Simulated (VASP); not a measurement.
The input files of a VASP run:

### INCAR
```
SYSTEM = Ni3Si
PREC = Accurate
ENCUT = 400
EDIFF = 1E-6
NELM = 100
ALGO = Normal
LREAL = .FALSE.
LASPH = .TRUE.
ISMEAR = 1
SIGMA = 0.1
GGA = PE
LMAXMIX = 4
LWAVE = .FALSE.
LCHARG = .FALSE.
ISIF = 2
LSORBIT = .TRUE.
MAGMOM = 0 0 0 0 0 0 0 0 0 0 0 0
GGA_COMPAT = .FALSE.
```

**POSCAR**
```
Ni3Si
1
    3.5100000000     0.0000000000     0.0000000000
    0.0000000000     3.5100000000     0.0000000000
    0.0000000000     0.0000000000     3.5100000000
Si Ni
1 3
Direct
  0.0000000000   0.0000000000   0.0000000000
  0.0000000000   0.5000000000   0.5000000000
  0.5000000000   0.0000000000   0.5000000000
  0.5000000000   0.5000000000   0.0000000000
```

**KPOINTS**
```
Automatic mesh
0
Gamma
7 7 7
0 0 0
```

POTCAR, in this order: Si Ni (PBE.64 set). Program: vasp_std.

What VASP printed:

**standard output**
```
 POSCAR found type information on POSCAR SiNi
 POSCAR found :  2 types and       4 ions
 Reading from existing POTCAR

 -----------------------------------------------------------------------------
|                                                                             |
|     EEEEEEE  RRRRRR   RRRRRR   OOOOOOO  RRRRRR      ###     ###     ###     |
|     E        R     R  R     R  O     O  R     R     ###     ###     ###     |
|     E        R     R  R     R  O     O  R     R     ###     ###     ###     |
|     EEEEE    RRRRRR   RRRRRR   O     O  RRRRRR       #       #       #      |
|     E        R   R    R   R    O     O  R   R                               |
|     E        R    R   R    R   O     O  R    R      ###     ###     ###     |
|     EEEEEEE  R     R  R     R  OOOOOOO  R     R     ###     ###     ###     |
|                                                                             |
|     ERROR: Noncollinear calculations require that VASP is compiled          |
|     without the flag -DNGXhalf and-DNGZhalf.                                |
|     You probably tried to run a noncollinear calculation                    |
|     (LNONCOLLINEAR=T) with the executable vasp_std. Use vasp_ncl            |
|     instead!                                                                |
|                                                                             |
|       ---->  I REFUSE TO CONTINUE WITH THIS SICK JOB ... BYE!!! <----       |
|                                                                             |
 -----------------------------------------------------------------------------
```

### Question
Read the log: what went wrong, and how is it fixed?

### Answer
The cause: LSORBIT needs the non-collinear program vasp_ncl. VASP stops with an error: ERROR: Noncollinear calculations require that VASP is compiled without the flag -DNGXhalf and-DNGZhalf. You probably tried to run a noncollinear calculation (LNONCOLLINEAR=T) with the executable vasp_std. Use vasp_ncl instead! ----> I REFUSE TO CONTINUE WITH THIS SICK JOB ... BYE!!! <---- To mend it, run vasp_ncl.

The mended run (PBE GGA with spin-orbit coupling, plane waves, VASP's PBE PAW potentials (set 64)) converges, and its OSZICAR ends with
```
   1 F= -.23713568E+02 E0= -.23714755E+02  d E =0.355959E-02  mag=     0.0000    -0.0000     0.0000
```

The compound is Ni3Si in the L1_2 structure. The cell was not relaxed at this level. The run is non-collinear and starts from zero moments, so no magnetic start was tried.
